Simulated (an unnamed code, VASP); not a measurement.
**ZrS2 (1T-ZrS2 monolayer) in two plane-wave programs**

One calculation is typed for both programs; each brings its own data sets. How far apart do they land? Of the first pair: The structure shown is the start of the unnamed-code relaxation below; VASP solves that cell, so the two are compared at the walk's first step.

Calculated with the unnamed code; plane waves, with VASP 6.6.1 beside it; LDA.

## (1) The structure

The cell holds 3 atoms: 2 S and 1 Zr. Cell: a = 3.680 Å, b = 3.680 Å, c = 30.102 Å, α = 90.0°, β = 90.0°, γ = 120.0°. Vacuum lies along c. The height across the vacuum is the one that the program set for its solve, not the one typed.

## (2) the unnamed code: relaxation, LDA

The unnamed code runs on its default PAW (the set named soft_2) files.

The two programs are compared at the cell with which this relaxation starts, whose forces are those of its first step.

Contents of input.yaml:

```yaml
crystal:
  lattice:
    - [3.68, 0.0, 0.0]
    - [-1.84, 3.1869734859, 0.0]
    - [0.0, 0.0, 21.1508041302]
  atoms:
    - { symbol: S, position: [0.6666666667, 0.3333333333, 0.4255157366] }
    - { symbol: Zr, position: [0.0, 0.0, 0.5] }
    - { symbol: S, position: [0.3333333333, 0.6666666667, 0.5744842634] }
  periodic: [true, true, false]
kpoints:
  mp_grid: { grid: [12, 12, 1] }
hamiltonian:
  xc: lda
scf:
  occupations: { method: fermi_dirac, width: 0.05 }
  convergence: { dr2_threshold: 1.0e-09 }
relax:
  f_tol: 0.004
  max_steps: 90
  cell: {}
output:
  write_potential: true
  write_density: true
  volumetric_format: npy
```

On the command line:

```
$ dft run input.yaml --threads 4 --pin off --max-ram 6144MiB --backend cpu --events-out ev --progress --plain --runs-dir out
```

Numbers of over 12 decimals in the logs are rounded to 6 here.

Output:

```text
Warning: crystal.periodic: the lattice vector that does not repeat stood 0.000° off the slab's normal, 21.151 Å along it as the deck builds it. The run solves the slab on a vector along the normal, 30.102 Å long, with every atom where it was (on the deck's vector they left 18.00 Å outside them, and the widest stretch free of ions among them is 1.58 Å). A fractional position that the run reports is one of the run's ce [...]
Warning: relax.cell: scf.convergence.dr2_threshold = 1e-9 eV is looser than the 1.73466907393e-10 eV advised for a relaxation that steers and ends on the stress (1e-10 eV for each atom of the cell: 3, times the square of relax.cell.stress_2d_tol = 0.05 N/m over 13.2 Å (the atoms' height at the walk's start and 5 Å past either face), 3.802e-2 GPa, over a crystal's default 0.05). What an SCF threshold leaves in a stress goes as its square root, and in the free energy as the threshold itself, and one threshold admits the most on a small cell: [figures from the program's tests cut] Set scf.convergence.dr2_threshold to 1.73466907393e-10 eV or tighter. [rest of the remark cut]
crystal.periodic: the lattice vector that does not repeat stood 0.000° off the slab's normal, 21.151 Å along it as the deck builds it. The run solves the slab on a vector along the normal, 30.102 Å long, with every atom where it was (on the deck's vector they left 18.00 Å outside them, and the widest stretch free of ions among them is 1.58 Å). A fractional position that the run reports is one of the run's cell, which [...]
Engine: dft, aarch64-unknown-linux-gnu
Pseudopotentials: kind: paw
Pseudopotential: S, paw, valence charge 6, recommended cutoff 420 eV (normal), S.paw
Pseudopotential: Zr, paw, valence charge 12, recommended cutoff 420 eV (normal), Zr.paw
Functional definition: SPW92
  exchange = slater_x
  correlation = pw_c
Crystal: 3 atoms, lattice volume = 353.034 Å³
Basis set: ecut = 420 eV, 6905 PW (Γ)
Bands: 16, of which v1, the nominal top of the filled ones, is band 12 counted from 1 (11 counted from 0)
Symmetry: 12 space group operations
Space group: P-3m1 (ITA 164), of the structure as read, at distance tolerance 7.1e-5 Å
k-points: 19 of 144
Non-local potential: S, projectors of the file, l = 0: 2, l = 1: 2, l = 2: 2
Non-local potential: Zr, projectors of the file, l = 0: 3, l = 1: 2, l = 2: 2, l = 3: 2
[...]
SCF iter   6: F=—  HF=-5821.128502 eV  |F-HF|=—  |Δ(HF+E_count)|=   3.08e-9  Δρ=8.52e-7  dr2=1.37e-9  ethr=5.69e-10  ⟨swp⟩=2.5  Hψ=557  notcnv=0
SCF iter   7: F=-5821.128502 eV  HF=-5821.128502 eV  |F-HF|=4.91e-11  |Δ(HF+E_count)|=  7.41e-10  Δρ=2.79e-7  dr2=1.08e-10  ethr=4.17e-12  ⟨swp⟩=12.2  Hψ=2496  notcnv=0
SCF 4 converged in 7 iterations: F = -5821.128502 eV  dr2 = 1.08e-10
relax step   4: F+E_penalty+E_count = -5821.12850192 eV  Δ(F+E_penalty+E_count) = -1.887e-3 eV  max|allowed force component| = 1.140e-2 eV/Å  Δτ_max = 0.0081 Å  P = -0.053 N/m  Ω = 339.079 Å³  energy of the carried Pulay correction = +2.865e-4 eV  fix = [c, alpha, beta]  reactions: c -0.000 N/m  (7 SCF iters, accepted)
[...]
relax step   5: F+E_penalty+E_count = -5821.12852100 eV  Δ(F+E_penalty+E_count) = -1.908e-5 eV  max|allowed force component| = 1.143e-3 eV/Å  Δτ_max = 0.0004 Å  P = -0.003 N/m  Ω = 338.902 Å³  energy of the carried Pulay correction = +2.902e-4 eV  fix = [c, alpha, beta]  reactions: c -0.000 N/m  (6 SCF iters, accepted)
[...]
relax step   6: F+E_penalty+E_count = -5821.12824319 eV  Δ(F+E_penalty+E_count) = +2.778e-4 eV  max|allowed force component| = 1.035e-3 eV/Å  Δτ_max = 0.0000 Å  P = -0.004 N/m  Ω = 338.902 Å³  fix = [c, alpha, beta]  reactions: c -0.000 N/m  stress off target by 3.92e-3 N/m on what of the cell is left free  SCF on the basis re-selected at this cell (its energy is not comparable with the rows above)  (4 SCF iters)
basis re-selected at this cell: Δ(F+E_penalty+E_count) = +2.778e-4 eV, ΔP = -0.001 N/m vs the last step (what re-selecting the basis moved, of the pressure what is left beyond the Pulay correction that the steps carried, after the strain that the cell walked since its last selection, with what the two solves' SCF thresholds leave and, on support functions, any second-order correction that the steps lacked; it is no m [...]
WARN: The output density's exchange-correlation potential varies sharply where the density is thin. Do not read a vacuum level from v_tot or v_xc, or from such a field of the output density. On a cell that repeats whose density bears no net charge and no dipole along the vacuum's axis use v_es (v_loc + v_h of the components); under efield.dipole_correction with no amplitude use v_es + v_field, which holds any externa [...]
SCF converged after 4 iterations
Free energy (F): -5821.128243 eV
Harris-Foulkes:  -5821.128243 eV  (|F-HF|=1.06e-10)
Internal energy: -5821.128240 eV  (E = F + TS)
E sigma→0 (E₀):  -5821.128242 eV
Entropy (-TS):   -0.000003 eV (-0.001 meV/atom)
Fermi energy:    -6.037996 eV
--- Per-component energies (eV) ---
  E_band       = -487.848394
  E_kinetic    = 549.579193
  E_local      = -29650.852104  (includes V_loc(G=0)·N_el)
  E_nonlocal   = 140.958198
  E_hartree    = 14466.836231
  E_xc         = -354.137470
  E_vxc        = -367.506149  (∫ρ·V_xc dr)
  E_paw        = -3986.172558  (= ΣΔE_a)
  E_vpaw       = -93.701104  (= ΣTr[D̂ρ^β])
  E_aug_tail   = 0.000024  (compensation charges beyond the density's cutoff)
  E_ewald      = 13011.983450
  E_core_change = 0.676796  (= ΣΔE_core)
  E_smearing   = -0.000003  (= −TS)
  E_closure    = -0.000000  (closes the sum)
  Σ components = -5821.128243   (vs F -5821.128243, Δ=0.00e0)
--- Forces (eV/Å), atoms counted from 1 ---
  atom   1  S      0.00000000    -0.00000000     0.00103469
  atom   2  Zr     0.00000000     0.00000000     0.00000000
  atom   3  S      0.00000000     0.00000000    -0.00103469
  max |Σ_I F_I| component: 1.85e-17 eV/Å
--- 2D stress c σ (N/m, compression-positive) ---
       -0.003918      -0.000000      -0.000000
       -0.000000      -0.003918       0.000000
       -0.000000       0.000000      -0.000000
  P = ½ c Tr σ = -0.0039 N/m
--- Band table (eV; the first three rows and the last of 19) ---
  k-point 0: bands = [... 8 lower, -9.2595, -7.4961, -6.4960, -6.4960, -4.9311, -4.9311, -3.9879, -1.1426]
  k-point 1: bands = [... 8 lower, -9.2121, -7.3001, -7.0136, -6.7286, -4.8496, -4.6503, -3.8783, -1.5685]
  k-point 2: bands = [... 8 lower, -9.0968, -8.0115, -7.1268, -7.0110, -4.9258, -4.1252, -3.5974, -1.9919]
  k-point 18: bands = [... 8 lower, -9.7835, -8.4312, -8.4312, -8.1657, -4.1459, -3.3396, -3.3396, -1.0714]
  the weakly bound empty levels are not read free of the cell's end (no_gap_told)
--- Relaxed structure (5 steps of the walk, 5 accepted, 1 SCFs on fresh bases) ---
  F+E_penalty+E_count = -5821.12824319 eV   max|allowed force component| = 1.035e-3 eV/Å   (the final SCF, on the basis selected at the relaxed cell)
  cell:  # Å, volume = 338.9015 Å³
    - [3.605592, 0, 0]
    - [-1.802796, 3.122534, 0]
    - [0, 0, 30.101608]
  atoms:
    - { symbol: S, position: [0.666667, 0.333333, 0.303450] }
    - { symbol: Zr, position: [0, 0, 0.351323] }
    - { symbol: S, position: [0.333333, 0.666667, 0.399197] }
```

Wall time 21 s (4 threads of Arm Neoverse N1, shared host).

## (3) VASP: single point, LDA, start cell, pair 1

The same cell, functional (in two slightly different forms), mesh and smearing now go to VASP, with its own data sets.

Lines of VASP's logs that name or quote its potential files are left out.

Contents of INCAR:

```
SYSTEM = ZrS2
PREC = Accurate
ENCUT = 400
EDIFF = 1E-06
NELM = 120
ISMEAR = -1
SIGMA = 0.05
LREAL = .FALSE.
ALGO = Normal
GGA = CA
NBANDS = 18
LASPH = .TRUE.
LORBIT = 11
LWAVE = .FALSE.
LCHARG = .FALSE.
ISIF = 2
LDIPOL = .TRUE.
IDIPOL = 3
DIPOL = 0.5 0.5 0.351
LVHAR = .TRUE.
GGA_COMPAT = .FALSE.
EFERMI = MIDGAP
NELMDL = -8
```

Contents of POSCAR:

```
ZrS2
1.0
    3.6800000000      0.0000000000      0.0000000000
   -1.8400000000      3.1869730000      0.0000000000
    0.0000000000      0.0000000000     30.1016080000
S Zr
2 1
Direct
    0.6666666144      0.3333332287      0.2989873498
    0.3333333856      0.6666667713      0.4036596317
    0.0000000000      0.0000000000      0.3513234908
```

Contents of KPOINTS:

```
Automatic mesh
0
Gamma
12 12 1
0 0 0
```

Potentials, in the order of the species: S and Zr_sv (LDA family, release 64).

On the command line:

```
$ mpirun -np 1 vasp_std
```

Output:

```text
[banner, memory and clock lines left out]
running    1 mpi-ranks, on    1 nodes
 distrk:  each k-point on    1 cores,    1 groups
 distr:  one band on    1 cores,    1 groups

 POSCAR found type information on POSCAR S Zr
 POSCAR found :  2 types and       3 ions
 LDA part: xc-table for (Slater(with rela. corr.)+CA(PZ))
 , standard interpolation
 POSCAR, INCAR and KPOINTS ok, starting setup
 FFT: planning ... GRIDC
 FFT: planning ... GRID_SOFT
 FFT: planning ... GRID
 WAVECAR not read
 entering main loop
       N       E                     dE             d eps       ncg     rms          rms(c)
DAV:   1     0.128136063125E+03    0.12814E+03   -0.92822E+03   940   0.788E+02
DAV:   2    -0.727450183949E+01   -0.13541E+03   -0.13277E+03   942   0.190E+02
DAV:   3    -0.248686809346E+02   -0.17594E+02   -0.17524E+02  1258   0.599E+01
DAV:   4    -0.252346829706E+02   -0.36600E+00   -0.36519E+00   986   0.884E+00
DAV:   5    -0.252495793110E+02   -0.14896E-01   -0.14890E-01  1144   0.141E+00
DAV:   6    -0.252497906393E+02   -0.21133E-03   -0.21130E-03   976   0.184E-01
DAV:   7    -0.252497972515E+02   -0.66122E-05   -0.66120E-05  1120   0.275E-02
DAV:   8    -0.252497973476E+02   -0.96074E-07   -0.96000E-07   920   0.412E-03    0.137E+01
DAV:   9    -0.230456814579E+02    0.22041E+01   -0.82605E+00   788   0.149E+01    0.695E+00
DAV:  10    -0.229390587559E+02    0.10662E+00   -0.72362E-01   904   0.457E+00    0.290E+00
DAV:  11    -0.229243478701E+02    0.14711E-01   -0.13328E-01   936   0.200E+00    0.589E-01
DAV:  12    -0.229223075510E+02    0.20403E-02   -0.11316E-02   956   0.767E-01    0.443E-01
DAV:  13    -0.229217873314E+02    0.52022E-03   -0.22587E-03   840   0.371E-01    0.320E-01
DAV:  14    -0.229217875378E+02   -0.20638E-06   -0.33756E-04   850   0.119E-01    0.754E-02
[...]
DAV:  19    -0.229224757230E+02   -0.58382E-04   -0.25443E-06   800   0.688E-03    0.920E-03
DAV:  20    -0.229225505899E+02   -0.74867E-04   -0.52024E-06   818   0.943E-03    0.614E-03
DAV:  21    -0.229225638395E+02   -0.13250E-04   -0.60446E-07   750   0.360E-03    0.417E-03
DAV:  22    -0.229225797879E+02   -0.15948E-04   -0.71761E-07   678   0.342E-03    0.148E-03
DAV:  23    -0.229225835489E+02   -0.37610E-05   -0.83146E-08   608   0.130E-03    0.708E-04
DAV:  24    -0.229225883035E+02   -0.47545E-05   -0.16960E-07   644   0.107E-03    0.214E-04
DAV:  25    -0.229225900360E+02   -0.17325E-05   -0.42231E-08   598   0.644E-04    0.254E-04
DAV:  26    -0.229225907815E+02   -0.74545E-06   -0.14014E-08   566   0.454E-04
   1 F= -.22922591E+02 E0= -.22922572E+02  d E =-.381419E-04
```

(Continued in part 2 of 2.)

[Lines on the potential files, build, host, timing and source positions are cut from VASP's logs without a mark.]

[Logs are printed without paths, hosts, clocks, repeated set-up lines and the standing remarks that a program may print on its own settings, such as how far it seeks lower states.]

[Hosts, paths, dates, database ids (printed as entryN), source tags and the programs' standing remarks are cut or masked in the printed files.]

[VASP runs that did not converge can be left out without a line of their own.]
